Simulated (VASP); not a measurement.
Here is the system:

```
AlN
1.0
    1.61931    -2.74212     0.00000
    1.51087     2.67951     0.00000
    0.00000     0.00000     5.01173
Al N
2 2
Direct
  0.66667   0.33333   0.50005
  0.33333   0.66667   0.00005
  0.66667   0.33333   0.88195
  0.33333   0.66667   0.38195
```

Method: PBE GGA, VASP's PBE PAW potentials (set 64) (plane waves; VASP). Run with 600 eV cut-off, 8×8×4 Γ-centred mesh, Gaussian smearing of 0.050 eV, potentials Al N.

Question: Give the stress tensor in GPa (positive for a compressed cell).

Answer: 
```
0.10  6.85  0.00
6.85  0.15  0.00
0.00  0.00  0.06
```
The pressure is its mean diagonal, 0.10 GPa.

The compound is AlN in the wurtzite structure. This cell was strained or had an atom moved on purpose.
